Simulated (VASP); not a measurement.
Output of a VASP run:

### OSZICAR
```
       N       E                     dE             d eps       ncg     rms          rms(c)
DAV:   1     0.609636877957E+03    0.60964E+03   -0.32372E+04  1768   0.128E+03
DAV:   2    -0.136057318818E+02   -0.62324E+03   -0.60989E+03  2134   0.400E+02
DAV:   3    -0.598498605666E+02   -0.46244E+02   -0.45942E+02  2317   0.116E+02
DAV:   4    -0.615862185592E+02   -0.17364E+01   -0.17321E+01  2428   0.170E+01
DAV:   5    -0.616467542388E+02   -0.60536E-01   -0.60522E-01  2091   0.238E+00    0.325E+01
DAV:   6    -0.559916767900E+02    0.56551E+01   -0.27871E+01  1851   0.354E+01    0.167E+01
DAV:   7    -0.560041122725E+02   -0.12435E-01   -0.27370E+00  2319   0.107E+01    0.955E+00
DAV:   8    -0.560166518695E+02   -0.12540E-01   -0.29409E-01  1874   0.371E+00    0.437E+00
DAV:   9    -0.560637118914E+02   -0.47060E-01   -0.47443E-02  2022   0.167E+00    0.650E-01
DAV:  10    -0.560666929452E+02   -0.29811E-02   -0.11317E-02  2017   0.578E-01    0.323E-01
DAV:  11    -0.560682887748E+02   -0.15958E-02   -0.19661E-03  1892   0.305E-01    0.118E-01
DAV:  12    -0.560688449176E+02   -0.55614E-03   -0.26273E-04  1979   0.104E-01    0.364E-02
DAV:  13    -0.560689589214E+02   -0.11400E-03   -0.47371E-05  1967   0.429E-02    0.234E-02
DAV:  14    -0.560689970938E+02   -0.38172E-04   -0.26576E-05  1772   0.333E-02    0.762E-03
DAV:  15    -0.560689979125E+02   -0.81872E-06   -0.15952E-06  1366   0.843E-03
   1 F= -.56068998E+02 E0= -.56014021E+02  d E =-.109954E+00  mag=     4.0000
```

**OUTCAR**
```
------------------------ aborting loop because EDIFF is reached ----------------------------------------
  FORCE on cell =-STRESS in cart. coord.  units (eV):
  Direction    XX          YY          ZZ          XY          YZ          ZX
  --------------------------------------------------------------------------------------
  Total       -8.6372483     -8.6372483     -8.6372483      0.0000000      0.0000000      0.0000000
  in kB      -99.4691766    -99.4691766    -99.4691766      0.0000000      0.0000000      0.0000000
  external PRESSURE =     -99.4691766 kB  Pullay stress =       0.0000000 kB
  volume of cell :      139.12
      direct lattice vectors                 reciprocal lattice vectors
     0.000000000  4.112657000  4.112657000    -0.121575906  0.121575906  0.121575906
     4.112657000  0.000000000  4.112657000     0.121575906 -0.121575906  0.121575906
     4.112657000  4.112657000  0.000000000     0.121575906  0.121575906 -0.121575906
 POSITION                                       TOTAL-FORCE (eV/Angst)
 -----------------------------------------------------------------------------------
      4.11266      4.11266      4.11266         0.000000      0.000000      0.000000
      0.00000      0.00000      0.00000         0.000000     -0.000000     -0.000000
      4.11266      6.13321      4.11266         0.000000      0.061838      0.000000
      4.11266      2.09211      4.11266         0.000000     -0.061838      0.000000
      2.09211      4.11266      4.11266        -0.061838      0.000000      0.000000
      6.13321      4.11266      4.11266         0.061838      0.000000      0.000000
      4.11266      4.11266      6.13321         0.000000      0.000000      0.061838
      4.11266      4.11266      2.09211         0.000000      0.000000     -0.061838
 -----------------------------------------------------------------------------------
    total drift:                               -0.000000      0.000000      0.000000
  FREE ENERGIE OF THE ION-ELECTRON SYSTEM (eV)
  ---------------------------------------------------
  free  energy   TOTEN  =       -56.0689979125 eV

  energy  without entropy=      -55.9590440794  energy(sigma->0) =      -56.01402100

 total charge

# of ion       s       p       d       tot
------------------------------------------
    1        2.175   6.072   1.327   9.574
    2        0.149   6.150   4.071  10.370
    3        1.770   4.383   0.000   6.154
    4        1.770   4.383   0.000   6.154
    5        1.770   4.383   0.000   6.154
    6        1.770   4.383   0.000   6.154
    7        1.770   4.383   0.000   6.154
    8        1.770   4.383   0.000   6.154
--------------------------------------------------
tot         12.945  38.523   5.398  56.865

 magnetization (x)

# of ion       s       p       d       tot
------------------------------------------
    1        0.002   0.000   0.070   0.073
    2        0.015   0.017   3.620   3.652
    3        0.002   0.004   0.000   0.006
    4        0.002   0.004   0.000   0.006
    5        0.002   0.004   0.000   0.006
    6        0.002   0.004   0.000   0.006
    7        0.002   0.004   0.000   0.006
    8        0.002   0.004   0.000   0.006
--------------------------------------------------
tot          0.028   0.042   3.691   3.761
```
(Selected blocks of OUTCAR.)

File POSCAR:
```
ZrCrF6
1
    0.0000000000     4.1126570000     4.1126570000
    4.1126570000     0.0000000000     4.1126570000
    4.1126570000     4.1126570000     0.0000000000
Zr Cr F
1 1 6
Direct
  0.5000000000   0.5000000000   0.5000000000
  0.0000000000   0.0000000000   0.0000000000
  0.7456500000   0.2543500000   0.7456500000
  0.2543500000   0.7456500000   0.2543500000
  0.7456500000   0.2543500000   0.2543500000
  0.2543500000   0.7456500000   0.7456500000
  0.7456500000   0.7456500000   0.2543500000
  0.2543500000   0.2543500000   0.7456500000
```

Problem. Reconstruct the remaining input files.

Solution. One answer among several that fit: the input of the run itself, PBEsol GGA, plane waves, VASP's PBE PAW potentials (set 64).

INCAR:
```
ALGO  =  Normal
EDIFF  =  1E-6
ENCUT  =  400
GGA  =  PS
ISIF  =  2
ISMEAR  =  -1
ISPIN  =  2
LASPH  =  .True.
LCHARG  =  .False.
LMAXMIX  =  4
LORBIT  =  11
LREAL  =  .False.
LWAVE  =  .False.
NELM  =  100
PREC  =  Accurate
SIGMA  =  0.1
SYSTEM  =  ZrCrF6
```

### KPOINTS
```
Automatic
0
G
5 5 5
```

POTCAR, in this order: Zr_sv Cr_pv F (PBE.64 set). Program: vasp_std. The INCAR's line for the spin-polarised start is left out here.

At this cut-off the stress carries a Pulay error, which pulls relaxed volumes low. The run has a spin-polarised start. Other spin orders were not tried in this run.

The structure comes from a computed database's ZrCrF6 entry; how it stands against other phases isn't given here. The cell was not relaxed at this level. It is held cubic (Fm-3m), so the octahedra around high-spin Cr²⁺ (d⁴) have no Jahn–Teller distortion, and the run comes out metallic.
